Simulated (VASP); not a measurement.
Method: PBEsol GGA, VASP's PBE PAW potentials (set 64) (plane waves; VASP).

VASP ran on this input.

File POSCAR:
```
BaF2
1
    0.0000000000     2.8899595592     2.8899595592
    2.8899595592     0.0000000000     2.8899595592
    2.8899595592     2.8899595592     0.0000000000
Ba F
1 2
Direct
  0.0000000000   0.0000000000   0.0000000000
  0.2500000000   0.2500000000   0.2500000000
  0.7500000000   0.7500000000   0.7500000000
```

File KPOINTS:
```
Automatic
0
gamma
 7 7 7
```

INCAR:
```
SYSTEM = BaF2
PREC = Accurate
ENCUT = 620
EDIFF = 1E-6
NELM = 100
ALGO = Normal
LREAL = .FALSE.
LASPH = .TRUE.
ISMEAR = 0
SIGMA = 0.05
GGA = PS
LMAXMIX = 4
LWAVE = .FALSE.
LCHARG = .FALSE.
IBRION = 2
ISIF = 3
NSW = 40
EDIFFG = -0.02
PSTRESS = 300
```

POTCAR, in this order: Ba_sv F (PBE.64 set). Program: vasp_std.

Energy and stress use the plane-wave basis of the starting cell.

Question: Predict the energy per atom (σ→0), volume per atom.

Answer: 
The energy per atom (σ→0) comes out as -5.549 eV/atom and the volume per atom is 15.15 Å³/atom.

**OSZICAR**
```
...
   3 F= -.81376584E+01 E0= -.81376584E+01  d E =-.945045E-01
       N       E                     dE             d eps       ncg     rms          rms(c)
DAV:   1    -0.166465510783E+02    0.11145E-01   -0.86007E-03   640   0.871E-01    0.172E-01
DAV:   2    -0.166462070076E+02    0.34407E-03   -0.17395E-03   640   0.350E-01    0.285E-02
DAV:   3    -0.166461805247E+02    0.26483E-04   -0.55452E-05   704   0.783E-02    0.169E-02
DAV:   4    -0.166461749553E+02    0.55694E-05   -0.42990E-05  1024   0.495E-02    0.524E-03
DAV:   5    -0.166461753772E+02   -0.42188E-06   -0.12375E-06   392   0.110E-02
   4 F= -.81377217E+01 E0= -.81377217E+01  d E =-.945678E-01
```

The compound is BaF2 in the fluorite structure. This run relaxes it under an external pressure of 30 GPa, where fluorite is a hypothetical phase: real BaF2 turns into denser structures at much lower pressure. Symmetry was kept, so distortions that lower it aren't found.
